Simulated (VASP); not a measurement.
# LaSi (Pm-3m) in VASP: further runs, part 2 of 2

VASP 6.6.1. Earlier steps stand in the parts before.

### Step 3. Single point, PBEsol (strain e5 = +0.02, atoms carried along)

INCAR reads:

```
SYSTEM = LaSi
PREC = Accurate
ENCUT = 520
EDIFF = 1E-6
ISMEAR = 0
SIGMA = 0.05
LREAL = .FALSE.
LASPH = .TRUE.
NELM = 80
ALGO = Normal
ISIF = 2
LWAVE = .FALSE.
LCHARG = .TRUE.
GGA = PS
LELF = .TRUE.
LVHAR = .TRUE.
NBANDS = 14
```

KPOINTS reads:

```
Automatic mesh
0
G
  8 8 8
  0 0 0
```

POSCAR reads:

```
LaSi
1.0
    3.6593057100      0.0000000000      0.0365930571
    0.0000000000      3.6593057100      0.0000000000
    0.0365930571      0.0000000000      3.6593057100
La Si
1 1
Direct
    0.0000000000      0.0000000000      0.0000000000
    0.5000000000      0.5000000000      0.5000000000
```

Potentials or basis: VASP PAW PBE potentials, release 64 (La, Si).

The run is started by

```console
$ cat potpaw_PBE.64/La/POTCAR potpaw_PBE.64/Si/POTCAR > POTCAR
$ mpirun -np 1 vasp_std > vasp.out
```

OUTCAR:

```text
SYSTEM = LaSi
   PREC = Accurate
   ENCUT = 520
   EDIFF = 1E-6
   ISMEAR = 0
   LREAL = .FALSE.
   LASPH = .TRUE.
   NELM = 80
   ISIF = 2
   GGA = PS

 ion  position               nearest neighbor table
   1  0.000  0.000  0.000-   2 3.15   2 3.15   2 3.15   2 3.15   2 3.19   2 3.19   2 3.19   2 3.19

   2  0.500  0.500  0.500-   1 3.15   1 3.15   1 3.15   1 3.15   1 3.19   1 3.19   1 3.19   1 3.19

  LATTYP: Found a base centered orthorhombic cell.
 ALAT       =     5.1232893663
 B/A-ratio  =     1.0202020202
 C/A-ratio  =     0.7142492739

  Lattice vectors:

 A1 = (  -3.6593057100,   0.0000000000,  -0.0365930571)
 A2 = (   0.0365930571,   0.0000000000,   3.6593057100)
 A3 = (   0.0000000000,   3.6593057100,   0.0000000000)

Analysis of symmetry for initial positions (statically):
=====================================================================
 Subroutine PRICEL returns:
 Original cell was already a primitive cell.

 Routine SETGRP: Setting up the symmetry group for a
 base centered orthorhombic supercell.

 Subroutine GETGRP returns: Found  8 space group operations
 (whereof  8 operations were pure point group operations)
 out of a pool of  8 trial point group operations.

The static configuration has the point symmetry D_2h.

Analysis of symmetry for dynamics (positions and initial velocities):
=====================================================================
 Subroutine PRICEL returns:
 Original cell was already a primitive cell.

 Routine SETGRP: Setting up the symmetry group for a
 base centered orthorhombic supercell.

 Subroutine GETGRP returns: Found  8 space group operations
 (whereof  8 operations were pure point group operations)
 out of a pool of  8 trial point group operations.

The dynamic configuration has the point symmetry D_2h.

 Subroutine INISYM returns: Found  8 space group operations
 (whereof  8 operations are pure point group operations),
 and found     1 'primitive' translations

----------------------------------------------------------------------------------------

                                     Primitive cell

  volume of cell :      48.9951

  direct lattice vectors                    reciprocal lattice vectors
     3.659305710  0.000000000  0.036593057     0.273303214  0.000000000 -0.002733032
     0.000000000  3.659305710  0.000000000     0.000000000  0.273275883  0.000000000
     0.036593057  0.000000000  3.659305710    -0.002733032  0.000000000  0.273303214

  length of vectors
     3.659488671  3.659305710  3.659488671     0.273316878  0.273275883  0.273316878

  position of ions in fractional coordinates (direct lattice)
     0.000000000  0.000000000  0.000000000
     0.500000000  0.500000000  0.500000000

  ion indices of the primitive-cell ions
   primitive index   ion index
                 1           1
                 2           2

----------------------------------------------------------------------------------------

 KPOINTS: Automatic mesh

Automatic generation of k-mesh.
 Grid dimensions read from file:
 generate k-points for:    8    8    8

 Generating k-lattice:

  Cartesian coordinates                     Fractional coordinates (reciprocal lattice)
     0.034162902  0.000000000 -0.000341629     0.125000000  0.000000000  0.000000000
     0.000000000  0.034159485  0.000000000     0.000000000  0.125000000  0.000000000
    -0.000341629  0.000000000  0.034162902     0.000000000  0.000000000  0.125000000

  Length of vectors
     0.034164610  0.034159485  0.034164610

  Shift w.r.t. Gamma in fractional coordinates (k-lattice)
     0.000000000  0.000000000  0.000000000

 Subroutine IBZKPT returns following result:
 ===========================================

 Found    105 irreducible k-points:

 Following reciprocal coordinates:
            Coordinates               Weight
  0.000000  0.000000  0.000000      1.000000
  0.125000  0.000000 -0.000000      4.000000
  0.250000  0.000000 -0.000000      4.000000
  0.375000  0.000000 -0.000000      4.000000
  0.500000  0.000000 -0.000000      2.000000
  0.000000  0.125000  0.000000      2.000000
[... 16 lines left out ...]
  0.250000  0.500000 -0.000000      4.000000
  0.375000  0.500000 -0.000000      4.000000
 [... further k-points ...]
   k-points           NKPTS =    105   k-points in BZ     NKDIM =    105   number of bands    NBANDS=     14
   number of dos      NEDOS =    301   number of ions     NIONS =      2
   total plane-waves  NPLWV =  21952
   dimension x,y,z NGX =    28 NGY =   28 NGZ =   28
   dimension x,y,z NGXF=    56 NGYF=   56 NGZF=   56
   ions per type =               1   1
   NGX,Y,Z   is equivalent  to a cutoff of  12.72, 12.72, 12.72 a.u.
   NGXF,Y,Z  is equivalent  to a cutoff of  25.44, 25.44, 25.44 a.u.
 SYSTEM =  LaSi
   PREC   = accura    normal or accurate (medium, high low for compatibility)
   ISTART =      0    job   : 0-new  1-cont  2-samecut
   ICHARG =      2    charge: 1-file 2-atom 10-const
   ISPIN  =      1    spin polarized calculation?
   LNONCOLLINEAR =      F non collinear calculations
   LSORBIT =      F    spin-orbit coupling
   LASPH  =      T    aspherical Exc in radial PAW
   ENCUT  =  520.0 eV  38.22 Ry    6.18 a.u.   6.80  6.80  6.80*2*pi/ulx,y,z
   NELM   =     80;   NELMIN=  2; NELMDL= -5     # of ELM steps
   EDIFF  = 0.1E-05   stopping-criterion for ELM
   LREAL  =      F    real-space projection
   EDIFFG = 0.1E-04   stopping-criterion for IOM
   NSW    =      0    number of steps for IOM
   IBRION =     -1    ionic relax: 0-MD 1-quasi-New 2-CG
   NFREE  =      0    steps in history (QN), initial steepest desc. (CG)
   ISIF   =      2    stress and relaxation
   ISYM   =      2    0-nonsym 1-usesym 2-fastsym
   POTIM  = 0.5000    time-step for ionic-motion
   TEBEG  =    0.0;   TEEND  =   0.0 temperature during run
   PSTRESS=    0.0 pullay stress
   NELECT =      15.0000    total number of electrons
   NUPDOWN=      -1.0000    fix difference up-down
   EMIN   =  10.00;   EMAX   =-10.00  energy-range for DOS
   EFERMI =   0.00;   METHOD = LEGACY
   ISMEAR =     0;   SIGMA  =   0.05  broadening in eV -4-tet -1-fermi 0-gaus
   EFERMI_NEDOS =   21; number of points for ismear=-14 and -15
   IALGO  =     38    algorithm
   IMIX   =      4    mixing-type and parameters
     AMIX     =   0.40;   BMIX     =  1.00
     AMIX_MAG =   1.60;   BMIX_MAG =  1.00
  volume/ion in A,a.u.               =      24.50       165.32
  Fermi-wavevector in a.u.,A,eV,Ry     =   1.103370  2.085066 16.564067  1.217425
  Thomas-Fermi vector in A             =   2.239827
   LORBIT       =      0    0 simple, 1 ext, 2 COOP (PROOUT), +10 PAW based schemes
   GGA     = PS    functional components
   LHFCALC =     F    Hartree Fock is set to
   AEXX    =    0.0000 exact exchange contribution
   IVDW    =     0    specifies the selected vdW correction
   LEPSILON=     F    determine dielectric tensor
   LRPA    =     F    only Hartree local field effects (RPA)
 non-spin polarized calculation
 Gauss-broadening in eV      SIGMA  =   0.05
  energy-cutoff  :      520.00
  volume of cell :       49.00
 maximum number of plane-waves:      1349
   NGX = 13   NGY = 13   NGZ = 13

 number of electron      15.0000001 magnetization

 Free energy of the ion-electron system (eV)
  ---------------------------------------------------
  ext. energy  EPLUGINS =         0.00000000
  ---------------------------------------------------
  free energy    TOTEN  =       -12.01211451 eV

  energy without entropy =      -12.00973882  energy(sigma->0) =      -12.01092667

 E-fermi :   8.7261     XC(G=0): -10.4059

 val. band max:        8.7173161315   @ k =   0.3750   0.1250   0.3750
 cond. band min:       8.7263516162   @ k =  -0.3750   0.1250   0.2500
 fundamental gap:      0.0090354847
 Fermi energy:         8.7261364247

 k-point     1 :       0.0000    0.0000    0.0000
  band No.  band energies     occupation
      1     -23.8818      2.00000
      2      -7.2329      2.00000
      3      -7.2166      2.00000
      4      -7.2023      2.00000
      5       0.0846      2.00000
      6       7.5131      2.00000
      7       7.5158      2.00000
      8       9.6453      0.00000
      9       9.6577      0.00000
     10       9.6672      0.00000
     11      10.9556      0.00000
     12      10.9630      0.00000
     13      10.9730      0.00000
     14      11.2770      0.00000
[... 377 lines left out ...]
      1     -23.7080      2.00000
      2      -8.1325      2.00000
      3      -7.9601      2.00000
      4      -7.0095      2.00000
      5       1.5463      2.00000
      6       6.7280      2.00000
      7       7.4139      2.00000
      8       8.9646      0.00000
      9       9.3867      0.00000
     10      10.7519      0.00000
     11      10.7982      0.00000
     12      10.8338      0.00000
     13      10.9025      0.00000
     14      11.2937      0.00000

 [... further k-points ...]
[... 5 lines left out ...]
  --------------------------------------------------------------------------------------
  -------------------------------------------------------------------------------------
  Total       -0.0184175      0.0891954     -0.0184175      0.0000000      0.0000000     -0.0244174
  in kB       -0.6022650      2.9167589     -0.6022650      0.0000000      0.0000000     -0.7984674
  external PRESSURE =       0.5707430 kB  Pullay stress =       0.0000000 kB

 VOLUME and BASIS-vectors are now :
 -----------------------------------------------------------------------------
  energy-cutoff  :      520.00
  volume of cell :       49.00
      direct lattice vectors                 reciprocal lattice vectors
     3.659305710  0.000000000  0.036593057     0.273303214  0.000000000 -0.002733032
     0.000000000  3.659305710  0.000000000     0.000000000  0.273275883  0.000000000
     0.036593057  0.000000000  3.659305710    -0.002733032  0.000000000  0.273303214

 POSITION                                       TOTAL-FORCE (eV/Angst)
 -----------------------------------------------------------------------------------
      0.00000      0.00000      0.00000        -0.000000      0.000000      0.000000
      1.84795      1.82965      1.84795         0.000000      0.000000      0.000000
 -----------------------------------------------------------------------------------
    total drift:                                0.000000      0.000000     -0.000000

  FREE ENERGIE OF THE ION-ELECTRON SYSTEM (eV)
  ---------------------------------------------------
  free  energy   TOTEN  =       -12.0121145088 eV

  energy  without entropy=      -12.0097388232  energy(sigma->0) =      -12.01092667
```

stdout:

```text
POSCAR found type information on POSCAR LaSi
 POSCAR found :  2 types and       2 ions
 scaLAPACK will be used
 -----------------------------------------------------------------------------
|                                                                             |
|                                                                             |
|     You enforced a specific xc type in the INCAR file but a different       |
|     I HOPE YOU KNOW WHAT YOU ARE DOING!                                     |
|                                                                             |
 -----------------------------------------------------------------------------

 LDA part: xc-table for (Slater+PW92), standard interpolation
 POSCAR, INCAR and KPOINTS ok, starting setup
 FFT: planning ... GRIDC
 FFT: planning ... GRID_SOFT
 FFT: planning ... GRID
 WAVECAR not read
 entering main loop
```

Wall time 62 s (1 thread of AMD EPYC 7R43 (Zen 3), shared host); peak memory 0.2 GiB.

What came out:

| Item | Value |
| --- | --- |
| Free energy | -12.0121 eV |
| Pressure | 0.1 GPa |
| Band gap on the k mesh | none (metal or under the smearing width) |

Stress tensor (GPa, compression positive):
```
-0.06  0.00 -0.08
 0.00  0.29  0.00
-0.08  0.00 -0.06
```

Levels at points of the mesh, in eV from the Fermi level:
```csv
k point,band 5,band 6,band 7,band 8,band 9,band 10
"(0.00, 0.00, 0.00)",-8.64,-1.21,-1.21,0.92,0.93,0.94
"(0.50, 0.00, 0.00)",-6.43,-4.00,-0.42,-0.39,-0.03,1.45
"(0.00, 0.50, 0.00)",-6.43,-4.00,-0.50,-0.26,-0.07,1.45
"(0.50, 0.50, 0.00)",-7.32,-1.32,-1.31,-0.35,1.04,1.90
"(0.50, 0.00, 0.50)",-7.32,-1.38,-1.26,-0.35,1.04,1.90
"(0.50, 0.50, 0.50)",-5.52,-3.79,-3.77,-3.75,2.27,2.28
```

Caveat: the PAW data sets were made with another functional, which shifts forces and pressure a little.
